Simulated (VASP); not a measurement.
A periodic (110) film of GaN (zinc blende) under biaxial in-plane strain, normal axis and ions relaxed with PBEsol. Gaps from PBEsol in VASP (PAW), over mesh and path in the film cell's folded zone.

```tsv
strain (%)	gap (eV)
-1	1.779
+0	1.730
+1	1.567
```

Take the slope on the side of compression and predict the gap at -3 %.

The slope is -0.049 eV per cent, which gives 1.730 + (-0.049)(-3) = 1.88 eV. The run gave 1.81 eV, -0.07 eV from the line, so the dependence isn't linear over this range; another valley or band may have taken over.

The compound is GaN in the zinc blende structure, a metastable form; wurtzite is the usual one.
